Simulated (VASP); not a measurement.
These are LDA (Ceperley-Alder, Perdew-Zunger), VASP's LDA PAW potentials (set 64) (plane waves; VASP 6.6.1) values and carry that method's errors.

VASP input:

### KPOINTS
```
Automatic mesh
0
Gamma
8 8 8
0 0 0
```

POSCAR:
```
MgSe
1.0
  0.0000000000   2.6916030982   2.6916030982
  2.6916030982   0.0000000000   2.6916030982
  2.6916030982   2.6916030982   0.0000000000
Mg Se
1 1
Direct
  0.0000000000   0.0000000000   0.0000000000
  0.5000000000   0.5000000000   0.5000000000
```

INCAR:
```
! general
SYSTEM =MgSe
PREC   =Accurate
ENCUT  =400
LREAL  =.FALSE.
LASPH  =.TRUE.

! electronic loop
EDIFF  =1E-8
NELM   =100
ALGO   =Normal
LMAXMIX=4

! smearing
ISMEAR =0
SIGMA  =0.05

! ions
IBRION =1
NSW    =30
ISIF   =2
EDIFFG =-0.001

! output
LWAVE  =.FALSE.
LCHARG =.FALSE.
```

POTCAR, in this order: Mg Se (LDA.64 set). Program: vasp_std.

Output of the run:

OUTCAR:
```
 ion  position               nearest neighbor table
   1  0.000  0.000  0.000-   2 2.69   2 2.69   2 2.69   2 2.69   2 2.69   2 2.69
   2  0.500  0.500  0.500-   1 2.69   1 2.69   1 2.69   1 2.69   1 2.69   1 2.69
  LATTYP: Found a face centered cubic cell.
 ALAT       =     5.3832061964
 Subroutine PRICEL returns:
 Original cell was already a primitive cell.
 Subroutine GETGRP returns: Found 48 space group operations
The static configuration has the point symmetry O_h .
The dynamic configuration has the point symmetry O_h .
 Subroutine INISYM returns: Found 48 space group operations
 Subroutine IBZKPT returns following result:
 Found     29 irreducible k-points:

 Following reciprocal coordinates:
            Coordinates               Weight
  0.000000  0.000000  0.000000      1.000000
  0.125000  0.000000  0.000000      8.000000
  0.250000  0.000000  0.000000      8.000000
  0.375000  0.000000  0.000000      8.000000
  0.500000  0.000000  0.000000      4.000000
  0.125000  0.125000  0.000000      6.000000
  0.250000  0.125000  0.000000     24.000000
  0.375000  0.125000  0.000000     24.000000
  0.500000  0.125000  0.000000     24.000000
...
```

### OSZICAR
```
       N       E                     dE             d eps       ncg     rms          rms(c)
DAV:   1     0.182857997658E+02    0.18286E+02   -0.30539E+03   472   0.640E+02
DAV:   2    -0.817339987215E+01   -0.26459E+02   -0.25373E+02   624   0.940E+01
DAV:   3    -0.892837610185E+01   -0.75498E+00   -0.75498E+00   560   0.221E+01
DAV:   4    -0.893058959661E+01   -0.22135E-02   -0.22135E-02   736   0.142E+00
DAV:   5    -0.893059093256E+01   -0.13360E-05   -0.13360E-05   568   0.268E-02    0.315E+00
DAV:   6    -0.865439383906E+01    0.27620E+00   -0.58298E-01   504   0.353E+00    0.199E+00
DAV:   7    -0.860452183326E+01    0.49872E-01   -0.21545E-01   608   0.222E+00    0.958E-01
DAV:   8    -0.860113738179E+01    0.33845E-02   -0.77940E-03   528   0.583E-01    0.211E-01
DAV:   9    -0.860107561956E+01    0.61762E-04   -0.17214E-04   592   0.842E-02    0.121E-01
DAV:  10    -0.860106479239E+01    0.10827E-04   -0.83743E-05   584   0.461E-02    0.237E-02
DAV:  11    -0.860106441959E+01    0.37280E-06   -0.15078E-06   560   0.855E-03    0.798E-03
DAV:  12    -0.860106438261E+01    0.36982E-07   -0.23750E-07   688   0.284E-03    0.922E-04
DAV:  13    -0.860106438137E+01    0.12361E-08   -0.26132E-09   352   0.364E-04
   1 F= -.86010644E+01 E0= -.86010644E+01  d E =-.860106E+01
```

File OUTCAR:
```
------------------------ aborting loop because EDIFF is reached ----------------------------------------
  FORCE on cell =-STRESS in cart. coord.  units (eV):
  Direction    XX          YY          ZZ          XY          YZ          ZX
  --------------------------------------------------------------------------------------
  Total       -0.0000450     -0.0000450     -0.0000450      0.0000000      0.0000000     -0.0000000
  in kB       -0.0018483     -0.0018483     -0.0018483      0.0000000      0.0000000     -0.0000000
  external PRESSURE =      -0.0018483 kB  Pullay stress =       0.0000000 kB
  volume of cell :       39.00
      direct lattice vectors                 reciprocal lattice vectors
     0.000000000  2.691603098  2.691603098    -0.185762901  0.185762901  0.185762901
     2.691603098  0.000000000  2.691603098     0.185762901 -0.185762901  0.185762901
     2.691603098  2.691603098  0.000000000     0.185762901  0.185762901 -0.185762901
 POSITION                                       TOTAL-FORCE (eV/Angst)
 -----------------------------------------------------------------------------------
      0.00000      0.00000      0.00000        -0.000000      0.000000      0.000000
      2.69160      2.69160      2.69160         0.000000     -0.000000     -0.000000
 -----------------------------------------------------------------------------------
    total drift:                                0.000000      0.000000      0.000000
  FREE ENERGIE OF THE ION-ELECTRON SYSTEM (eV)
  ---------------------------------------------------
  free  energy   TOTEN  =        -8.6010643814 eV

  energy  without entropy=       -8.6010643814  energy(sigma->0) =       -8.60106438

 reached required accuracy - stopping structural energy minimisation
```
(Selected blocks of OUTCAR.)

### OUTCAR
```
 val. band max:        3.5002040377   @ k =   0.0000   0.0000   0.0000

 cond. band min:       5.2106778524   @ k =   0.5000   0.5000   0.0000


 Fermi energy:         3.7352185980

 k-point     1 :       0.0000    0.0000    0.0000
  band No.  band energies     occupation
      1      -9.6831      2.00000
      2       3.5002      2.00000
      3       3.5002      2.00000
      4       3.5002      2.00000
      5       6.1572      0.00000
      6      10.8445      0.00000
      7      10.8445      0.00000
      8      10.8445      0.00000

 k-point     2 :       0.1250    0.0000    0.0000
  band No.  band energies     occupation
      1      -9.5411      2.00000
      2       2.2246      2.00000
      3       3.3907      2.00000
      4       3.3907      2.00000
      5       7.1335      0.00000
      6      10.5503      0.00000
      7      11.0870      0.00000
      8      11.0870      0.00000

 k-point     3 :       0.2500    0.0000    0.0000
  band No.  band energies     occupation
      1      -9.1583      2.00000
      2       0.3428      2.00000
      3       3.1552      2.00000
      4       3.1552      2.00000
      5       7.6098      0.00000
      6      10.5314      0.00000
      7      10.5314      0.00000
      8      11.3658      0.00000

 k-point     4 :       0.3750    0.0000    0.0000
  band No.  band energies     occupation
      1      -8.6953      2.00000
      2      -1.1263      2.00000
      3       2.9510      2.00000
      4       2.9510      2.00000
      5       7.3761      0.00000
      6       9.8015      0.00000
      7       9.8015      0.00000
      8      12.3276      0.00000

 k-point     5 :       0.5000    0.0000    0.0000
  band No.  band energies     occupation
      1      -8.4679      2.00000
      2      -1.7019      2.00000
      3       2.8736      2.00000
      4       2.8736      2.00000
      5       7.2535      0.00000
      6       9.5414      0.00000
      7       9.5414      0.00000
...
```

The compound is MgSe in the rock salt structure. It was relaxed first. The start is the result of an earlier pass.
